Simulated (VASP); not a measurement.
VASP runs on a distorted cell of SnO (litharge) share one base input (PBE GGA, plane waves, VASP's PBE PAW potentials (set 64)) and change the settings named in each case.

INCAR:
```
# general
SYSTEM =SnO
PREC   =Accurate
ENCUT  =520
LREAL  =.FALSE.
LASPH  =.TRUE.

# electronic loop
EDIFF  =1E-6
NELM   =100
ALGO   =Normal
LMAXMIX=4

# smearing
ISMEAR =0
SIGMA  =0.05

# functional
GGA    =PE

# ions
ISIF   =2

# output
LWAVE  =.FALSE.
LCHARG =.FALSE.
```

POSCAR:
```
SnO
1.0
  3.8949140000   0.0000000000   0.0000000000
  0.0000000000   3.8188920000   0.0000000000
  0.0000000000   0.0000000000   4.7291480000
Sn O
2 2
Cartesian
  1.9474570000   0.0000000000   3.6036107760
  0.0000000000   1.9094460000   1.1255372240
  1.9474570000   1.9094460000   0.0000000000
  0.0296247159   0.0000000000   0.0000000000
```

File KPOINTS:
```
Automatic mesh
0
gamma
5 5 4
0 0 0
```

POTCAR, in this order: Sn_d O (PBE.64 set). Program: vasp_std.

| change | E(σ→0) (eV/atom) | pressure (GPa) | largest force (eV/Å) | plane waves |
|---|---|---|---|---|
| base run | -5.6670 | 3.48 | 0.545 | 1910 |
| ENCUT = 250 | -5.8420 | -42.57 | 0.450 | 642 |
| ENCUT = 375 | -5.6805 | -1.68 | 0.535 | 1183 |
| ENCUT = 425 | … | … | 0.544 | 1414 |
| ENCUT = 475 | -5.6677 | 3.28 | 0.544 | 1666 |
| ENCUT = 550 | -5.6672 | 3.46 | 0.544 | 2098 |
| ENCUT = 675 | -5.6694 | 3.38 | 0.540 | 2818 |
| ENCUT = 750 | -5.6700 | 3.44 | 0.538 | 3306 |

Question: What belongs in the gaps?

Answer: 
- ENCUT = 425, E(σ→0) (eV/atom): -5.6718
- ENCUT = 425, pressure (GPa): 2.12

Unless said otherwise, spin-orbit coupling is left out, though it shifts the bands of the heavy elements here.

Left out are runs that ran out of time, are held back, or changed the cell or the kind of run, fixed moments of cells without a moment, rows past the twelfth, gaps on odd meshes, pressures of charged cells and columns that move by less than the noise.

The compound is SnO in a distorted litharge structure: a and b differ, where the tetragonal crystal has them equal, and one O atom is moved off its site along x. The cell was not relaxed at this level, forces remain on its atoms.
